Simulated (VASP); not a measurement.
# Al3InN4 (Pmn2_1) in VASP: band structure with PBE

Aim: the band structure of Al3InN4 with PBE.

Program: VASP 6.6.1. These are calculated values, not measurements. Logs are shortened: lines on timing, memory, paths and dates and some standing lists are left out, and cuts for length are marked.

**1. Starting point**

It takes space group Pmn2_1 (No. 31, orthorhombic). Conventional cell: a = 6.464 Å, b = 5.587 Å, c = 5.224 Å, α = 90.00°, β = 90.00°, γ = 90.00°. Around Al (site symmetry m) lie 4 N at 1.89 to 1.93 Å. Around Al (site symmetry 1) lie 4 N at 1.90 to 1.94 Å. Around In (site symmetry m) lie 4 N at 2.15 to 2.21 Å. N (site symmetry m) has 3 Al at 1.91 to 1.92 Å and 1 In at 2.16 Å as nearest neighbours. N (site symmetry 1) is surrounded by 3 Al at 1.89 to 1.91 Å and 1 In at 2.15 Å. Around N (site symmetry m) lie 3 Al at 1.93 to 1.94 Å and 1 In at 2.21 Å.

The cell was built by a generator and needn't be a form met in nature.

**2. Band structure, PBE**

The input, INCAR:

```
SYSTEM = Al3InN4
PREC = Accurate
ENCUT = 520
EDIFF = 1E-6
ISMEAR = 0
SIGMA = 0.03
LREAL = .False.
LASPH = .True.
NELM = 100
ALGO = Normal
ISIF = 2
LWAVE = .False.
LCHARG = .False.
GGA = PE
NBANDS = 56
KPAR = 4
```

The input, KPOINTS:

```
Automatic mesh
0
Gamma
  4 6 6
  0 0 0
```

The input, POSCAR:

```
Al3InN4
1.0
    6.4642400000      0.0000000000      0.0000000000
    0.0000000000      5.5874300000      0.0000000000
    0.0000000000      0.0000000000      5.2239400000
Al In N
6 2 8
Direct
    0.0000000000      0.1789870000      0.5000080000
    0.2493830000      0.6624470000      0.4998300000
    0.7506170000      0.6624470000      0.4998300000
    0.5000000000      0.8210130000      0.0000080000
    0.7493830000      0.3375530000      0.9998300000
    0.2506170000      0.3375530000      0.9998300000
    0.5000000000      0.1637770000      0.4972890000
    0.0000000000      0.8362230000      0.9972890000
    0.0000000000      0.2034340000      0.8655040000
    0.2721030000      0.6520880000      0.8640410000
    0.7278970000      0.6520880000      0.8640410000
    0.0000000000      0.8420590000      0.4194130000
    0.5000000000      0.7965660000      0.3655040000
    0.7721030000      0.3479120000      0.3640410000
    0.2278970000      0.3479120000      0.3640410000
    0.5000000000      0.1579410000      0.9194130000
```

The input, KPOINTS_OPT:

```
path GXSYGZURTZ,YT,UX,SR
20
line-mode
reciprocal
 0.0000000000  0.0000000000  0.0000000000  G
 0.0000000000  0.0000000000 -0.5000000000  X

 0.0000000000  0.0000000000 -0.5000000000  X
 0.0000000000 -0.5000000000 -0.5000000000  S

 0.0000000000 -0.5000000000 -0.5000000000  S
 0.0000000000 -0.5000000000  0.0000000000  Y

 0.0000000000 -0.5000000000  0.0000000000  Y
 0.0000000000  0.0000000000  0.0000000000  G

 0.0000000000  0.0000000000  0.0000000000  G
-0.5000000000  0.0000000000  0.0000000000  Z

-0.5000000000  0.0000000000  0.0000000000  Z
-0.5000000000  0.0000000000 -0.5000000000  U

-0.5000000000  0.0000000000 -0.5000000000  U
-0.5000000000 -0.5000000000 -0.5000000000  R

-0.5000000000 -0.5000000000 -0.5000000000  R
-0.5000000000 -0.5000000000  0.0000000000  T

-0.5000000000 -0.5000000000  0.0000000000  T
-0.5000000000  0.0000000000  0.0000000000  Z

 0.0000000000 -0.5000000000  0.0000000000  Y
-0.5000000000 -0.5000000000  0.0000000000  T

-0.5000000000  0.0000000000 -0.5000000000  U
 0.0000000000  0.0000000000 -0.5000000000  X

 0.0000000000 -0.5000000000 -0.5000000000  S
-0.5000000000 -0.5000000000 -0.5000000000  R
```

Potentials or basis: VASP PAW PBE potentials, release 64 (Al, In_d, N).

Run with:

```bash
> cat potpaw_PBE.64/Al/POTCAR potpaw_PBE.64/In_d/POTCAR potpaw_PBE.64/N/POTCAR > POTCAR
> mpirun -np 4 vasp_std > vasp.out
```

OUTCAR:

```text
SYSTEM = Al3InN4
   PREC = Accurate
   ENCUT = 520
   EDIFF = 1E-6
   ISMEAR = 0
   LREAL = .False.
   LASPH = .True.
   NELM = 100
   ISIF = 2
   GGA = PE

 ion  position               nearest neighbor table
   1  0.000  0.179  0.500-  14 1.89  15 1.89   9 1.91  12 1.93   2 3.15   3 3.15   5 3.20   6 3.20
                             5 3.20   6 3.20   8 3.23   7 3.23   7 3.23   8 3.25   3 3.31   2 3.31
   2  0.249  0.662  0.500-  15 1.90  10 1.91  13 1.92  12 1.94   1 3.15   6 3.18   6 3.18   4 3.20
                             4 3.20   8 3.21   7 3.22   3 3.22   8 3.23   7 3.24   3 3.24   1 3.31
   3  0.751  0.662  0.500-  14 1.90  11 1.91  13 1.92  12 1.94   1 3.15   5 3.18   5 3.18   4 3.20
                             4 3.20   8 3.21   7 3.22   2 3.22   8 3.23   7 3.24   2 3.24   1 3.31
   4  0.500  0.821  0.000-  10 1.89  11 1.89  13 1.91  16 1.93   5 3.15   6 3.15   2 3.20   3 3.20
                             2 3.20   3 3.20   7 3.23   8 3.23   8 3.23   7 3.25   5 3.31   6 3.31
   5  0.749  0.338  1.000-  11 1.90  14 1.91   9 1.92  16 1.94   4 3.15   3 3.18   3 3.18   1 3.20
                             1 3.20   7 3.21   8 3.22   6 3.22   7 3.23   8 3.24   6 3.24   4 3.31
   6  0.251  0.338  1.000-  10 1.90  15 1.91   9 1.92  16 1.94   4 3.15   2 3.18   2 3.18   1 3.20
                             1 3.20   7 3.21   8 3.22   5 3.22   7 3.23   8 3.24   5 3.24   4 3.31
   7  0.500  0.164  0.497-  14 2.15  15 2.15  13 2.16  16 2.21   5 3.21   6 3.21   2 3.22   3 3.22
                             4 3.23   6 3.23   5 3.23   1 3.23   1 3.23   3 3.24   2 3.24   4 3.25
   8  0.000  0.836  0.997-  10 2.15  11 2.15   9 2.16  12 2.21   2 3.21   3 3.21   5 3.22   6 3.22
                             1 3.23   3 3.23   2 3.23   4 3.23   4 3.23   6 3.24   5 3.24   1 3.25
   9  0.000  0.203  0.866-   1 1.91   5 1.92   6 1.92   8 2.16
  10  0.272  0.652  0.864-   4 1.89   6 1.90   2 1.91   8 2.15
  11  0.728  0.652  0.864-   4 1.89   5 1.90   3 1.91   8 2.15
  12  0.000  0.842  0.419-   1 1.93   2 1.94   3 1.94   8 2.21
  13  0.500  0.797  0.366-   4 1.91   3 1.92   2 1.92   7 2.16
  14  0.772  0.348  0.364-   1 1.89   3 1.90   5 1.91   7 2.15
  15  0.228  0.348  0.364-   1 1.89   2 1.90   6 1.91   7 2.15
  16  0.500  0.158  0.919-   4 1.93   5 1.94   6 1.94   7 2.21

  LATTYP: Found a simple orthorhombic cell.
 ALAT       =     5.2239400000
 B/A-ratio  =     1.0695815802
 C/A-ratio  =     1.2374261573

  Lattice vectors:

 A1 = (   0.0000000000,   0.0000000000,  -5.2239400000)
 A2 = (   0.0000000000,   5.5874300000,   0.0000000000)
 A3 = (   6.4642400000,   0.0000000000,   0.0000000000)

Analysis of symmetry for initial positions (statically):
=====================================================================
 Subroutine PRICEL returns:
 Original cell was already a primitive cell.

 Routine SETGRP: Setting up the symmetry group for a
 simple orthorhombic supercell.

 Subroutine GETGRP returns: Found  4 space group operations
 (whereof  2 operations were pure point group operations)
 out of a pool of  8 trial point group operations.

The static configuration has the point symmetry C_1h.
 The point group associated with its full space group is C_2v.

Analysis of symmetry for dynamics (positions and initial velocities):
=====================================================================
 Subroutine PRICEL returns:
 Original cell was already a primitive cell.

 Routine SETGRP: Setting up the symmetry group for a
 simple orthorhombic supercell.

 Subroutine GETGRP returns: Found  4 space group operations
 (whereof  2 operations were pure point group operations)
 out of a pool of  8 trial point group operations.

The dynamic configuration has the point symmetry C_1h.
 The point group associated with its full space group is C_2v.

 Subroutine INISYM returns: Found  4 space group operations
 (whereof  2 operations are pure point group operations),
 and found     1 'primitive' translations

----------------------------------------------------------------------------------------

                                     Primitive cell

  volume of cell :     188.6808

  direct lattice vectors                    reciprocal lattice vectors
     6.464240000  0.000000000  0.000000000     0.154697227  0.000000000  0.000000000
     0.000000000  5.587430000  0.000000000     0.000000000  0.178973159  0.000000000
     0.000000000  0.000000000  5.223940000     0.000000000  0.000000000  0.191426395

  length of vectors
     6.464240000  5.587430000  5.223940000     0.154697227  0.178973159  0.191426395

  position of ions in fractional coordinates (direct lattice)
[... 47 lines left out ...]
     0.038674307  0.000000000  0.000000000     0.250000000  0.000000000  0.000000000
     0.000000000  0.029828860  0.000000000     0.000000000  0.166666667  0.000000000
     0.000000000  0.000000000  0.031904399     0.000000000  0.000000000  0.166666667

  Length of vectors
     0.038674307  0.029828860  0.031904399

  Shift w.r.t. Gamma in fractional coordinates (k-lattice)
     0.000000000  0.000000000  0.000000000

 Subroutine IBZKPT returns following result:
 ===========================================

 Found     48 irreducible k-points:

 Following reciprocal coordinates:
            Coordinates               Weight
  0.000000  0.000000  0.000000      1.000000
  0.250000  0.000000  0.000000      2.000000
  0.500000  0.000000  0.000000      1.000000
  0.000000  0.166667  0.000000      2.000000
  0.250000  0.166667  0.000000      4.000000
  0.500000  0.166667  0.000000      2.000000
[... 16 lines left out ...]
  0.250000  0.500000  0.166667      4.000000
  0.500000  0.500000  0.166667      2.000000
 [... further k-points ...]
   k-points           NKPTS =     48   k-points in BZ     NKDIM =     48   number of bands    NBANDS=     56
   number of dos      NEDOS =    301   number of ions     NIONS =     16
   total plane-waves  NPLWV =  80640
   dimension x,y,z NGX =    48 NGY =   42 NGZ =   40
   dimension x,y,z NGXF=    96 NGYF=   84 NGZF=   80
   ions per type =               6   2   8
   NGX,Y,Z   is equivalent  to a cutoff of  12.34, 12.50, 12.73 a.u.
   NGXF,Y,Z  is equivalent  to a cutoff of  24.69, 24.99, 25.46 a.u.
 SYSTEM =  Al3InN4
   PREC   = accura    normal or accurate (medium, high low for compatibility)
   ISTART =      0    job   : 0-new  1-cont  2-samecut
   ICHARG =      2    charge: 1-file 2-atom 10-const
   ISPIN  =      1    spin polarized calculation?
   LNONCOLLINEAR =      F non collinear calculations
   LSORBIT =      F    spin-orbit coupling
   LASPH  =      T    aspherical Exc in radial PAW
   ENCUT  =  520.0 eV  38.22 Ry    6.18 a.u.  12.02 10.39  9.71*2*pi/ulx,y,z
   NELM   =    100;   NELMIN=  2; NELMDL= -5     # of ELM steps
   EDIFF  = 0.1E-05   stopping-criterion for ELM
   LREAL  =      F    real-space projection
   EDIFFG = 0.1E-04   stopping-criterion for IOM
   NSW    =      0    number of steps for IOM
   IBRION =     -1    ionic relax: 0-MD 1-quasi-New 2-CG
   NFREE  =      0    steps in history (QN), initial steepest desc. (CG)
   ISIF   =      2    stress and relaxation
   ISYM   =      2    0-nonsym 1-usesym 2-fastsym
   POTIM  = 0.5000    time-step for ionic-motion
   TEBEG  =    0.0;   TEEND  =   0.0 temperature during run
   PSTRESS=    0.0 pullay stress
   NELECT =      84.0000    total number of electrons
   NUPDOWN=      -1.0000    fix difference up-down
   EMIN   =  10.00;   EMAX   =-10.00  energy-range for DOS
   EFERMI =   0.00;   METHOD = LEGACY
   ISMEAR =     0;   SIGMA  =   0.03  broadening in eV -4-tet -1-fermi 0-gaus
   EFERMI_NEDOS =   21; number of points for ismear=-14 and -15
   IALGO  =     38    algorithm
   IMIX   =      4    mixing-type and parameters
     AMIX     =   0.40;   BMIX     =  1.00
     AMIX_MAG =   1.60;   BMIX_MAG =  1.00
  volume/ion in A,a.u.               =      11.79        79.58
  Fermi-wavevector in a.u.,A,eV,Ry     =   1.250044  2.362241 21.260604  1.562610
  Thomas-Fermi vector in A             =   2.384057
   LORBIT       =      0    0 simple, 1 ext, 2 COOP (PROOUT), +10 PAW based schemes
   GGA     = PE    functional components
   LHFCALC =     F    Hartree Fock is set to
   AEXX    =    0.0000 exact exchange contribution
   IVDW    =     0    specifies the selected vdW correction
   LEPSILON=     F    determine dielectric tensor
   LRPA    =     F    only Hartree local field effects (RPA)
 non-spin polarized calculation
 Gauss-broadening in eV      SIGMA  =   0.03
  energy-cutoff  :      520.00
  volume of cell :      188.68
 maximum number of plane-waves:      5136
   NGX = 25   NGY = 21   NGZ = 19

 number of electron      83.9999995 magnetization

 Free energy of the ion-electron system (eV)
  ---------------------------------------------------
  ext. energy  EPLUGINS =         0.00000000
  ---------------------------------------------------
  free energy    TOTEN  =      -110.36145524 eV

  energy without entropy =     -110.36145524  energy(sigma->0) =     -110.36145524

 E-fermi :   6.2030     XC(G=0): -10.8474

 val. band max:        6.0435564932   @ k =   0.0000   0.0000   0.0000
 cond. band min:       8.5596084755   @ k =   0.0000   0.0000   0.0000
 fundamental gap:      2.5160519823
 Fermi energy:         6.2030311769

 k-point     1 :       0.0000    0.0000    0.0000
  band No.  band energies     occupation
      1      -8.7203      2.00000
      2      -7.8788      2.00000
      3      -7.7929      2.00000
      4      -7.7819      2.00000
      5      -7.5263      2.00000
      6      -7.5139      2.00000
[... 1357 lines left out ...]
     53      13.8042      0.00000
     54      13.8042      0.00000

 [... further k-points ...]

 [bands above 54 left out]

------------------------ aborting loop because EDIFF is reached ----------------------------------------

  FORCE on cell =-STRESS in cart. coord.  units (eV):
  Direction    XX          YY          ZZ          XY          YZ          ZX
  --------------------------------------------------------------------------------------
  -------------------------------------------------------------------------------------
  Total       -0.0105154      0.0042901     -0.0463778      0.0000000      0.0000000      0.0000000
  in kB       -0.0892913      0.0364291     -0.3938158      0.0000000      0.0000000      0.0000000
  external PRESSURE =      -0.1488927 kB  Pullay stress =       0.0000000 kB

 VOLUME and BASIS-vectors are now :
 -----------------------------------------------------------------------------
  energy-cutoff  :      520.00
  volume of cell :      188.68
      direct lattice vectors                 reciprocal lattice vectors
     6.464240000  0.000000000  0.000000000     0.154697227  0.000000000  0.000000000
     0.000000000  5.587430000  0.000000000     0.000000000  0.178973159  0.000000000
     0.000000000  0.000000000  5.223940000     0.000000000  0.000000000  0.191426395

 POSITION                                       TOTAL-FORCE (eV/Angst)
 -----------------------------------------------------------------------------------
      0.00000      1.00008      2.61201         0.000000      0.009195      0.000991
      1.61207      3.70138      2.61108        -0.000766      0.002577     -0.003534
      4.85217      3.70138      2.61108         0.000766      0.002577     -0.003534
      3.23212      4.58735      0.00004         0.000000     -0.009195      0.000991
      4.84419      1.88605      5.22305        -0.000766     -0.002577     -0.003534
      1.62005      1.88605      5.22305         0.000766     -0.002577     -0.003534
[... 8 lines left out ...]
      1.47318      1.94393      1.90173         0.003599     -0.001977      0.000919
      3.23212      0.88248      4.80296         0.000000      0.001487     -0.002382
 -----------------------------------------------------------------------------------
    total drift:                                0.000000      0.000000      0.002539

  FREE ENERGIE OF THE ION-ELECTRON SYSTEM (eV)
  ---------------------------------------------------
  free  energy   TOTEN  =      -110.3614552394 eV

  energy  without entropy=     -110.3614552394  energy(sigma->0) =     -110.36145524
```

Run time: 7 min. Hardware: 4 MPI ranks of AMD EPYC 9R14 (Zen 4), shared host; peak memory 0.69 GiB.

What came out:

| Property | Result |
| --- | --- |
| Free energy | -110.3615 eV |
| Pressure | 0.0 GPa |
| Largest force | 0.009 eV/Å |
| Band gap on the k mesh | 2.52 eV, direct |
| Band gap along the path | 2.52 eV, direct |

Forces in eV/Å, atoms in the order of the input:
```
Al   0.000  0.009  0.001
Al  -0.001  0.003 -0.004
Al   0.001  0.003 -0.004
Al   0.000 -0.009  0.001
Al  -0.001 -0.003 -0.004
Al   0.001 -0.003 -0.004
In   0.000 -0.008  0.004
In   0.000  0.008  0.004
N    0.000  0.003  0.003
N   -0.004  0.002  0.001
N    0.004  0.002  0.001
N    0.000 -0.001 -0.002
N    0.000 -0.003  0.003
N   -0.004 -0.002  0.001
N    0.004 -0.002  0.001
N    0.000  0.001 -0.002
```

Levels at the corners of the path, in eV from the valence-band top:
```
point  band 39  band 40  band 41  band 42  band 43  band 44  band 45  band 46
    Γ    -0.16    -0.11    -0.04     0.00     2.52     4.63     5.37     5.68
    X    -0.38    -0.38    -0.24    -0.24     4.36     4.36     5.21     5.21
    X    -0.38    -0.38    -0.24    -0.24     4.36     4.36     5.21     5.21
    S    -0.68    -0.68    -0.46    -0.46     4.57     4.57     4.88     4.88
    S    -0.68    -0.68    -0.46    -0.46     4.57     4.57     4.88     4.88
    Y    -0.42    -0.39    -0.15    -0.14     4.16     4.34     5.44     5.49
    Y    -0.42    -0.39    -0.15    -0.14     4.16     4.34     5.44     5.49
    Γ    -0.16    -0.11    -0.04     0.00     2.52     4.63     5.37     5.68
    Γ    -0.16    -0.11    -0.04     0.00     2.52     4.63     5.37     5.68
    Z    -0.41    -0.41    -0.32    -0.32     4.31     4.31     5.23     5.23
    Z    -0.41    -0.41    -0.32    -0.32     4.31     4.31     5.23     5.23
    U    -0.77    -0.77    -0.20    -0.20     4.94     4.94     5.72     5.72
    U    -0.77    -0.77    -0.20    -0.20     4.94     4.94     5.72     5.72
    R    -0.88    -0.88    -0.49    -0.49     4.81     4.81     5.58     5.58
    R    -0.88    -0.88    -0.49    -0.49     4.81     4.81     5.58     5.58
    T    -0.68    -0.68    -0.47    -0.47     4.75     4.75     5.83     5.83
    T    -0.68    -0.68    -0.47    -0.47     4.75     4.75     5.83     5.83
    Z    -0.41    -0.41    -0.32    -0.32     4.31     4.31     5.23     5.23
    Y    -0.42    -0.39    -0.15    -0.14     4.16     4.34     5.44     5.49
    T    -0.68    -0.68    -0.47    -0.47     4.75     4.75     5.83     5.83
    U    -0.77    -0.77    -0.20    -0.20     4.94     4.94     5.72     5.72
    X    -0.38    -0.38    -0.24    -0.24     4.36     4.36     5.21     5.21
    S    -0.68    -0.68    -0.46    -0.46     4.57     4.57     4.88     4.88
    R    -0.88    -0.88    -0.49    -0.49     4.81     4.81     5.58     5.58
```

Caveat: spin-orbit coupling is left out, which moves the levels of the heavy elements. A hybrid or GW would open this gap; PBE tends to underestimate it.
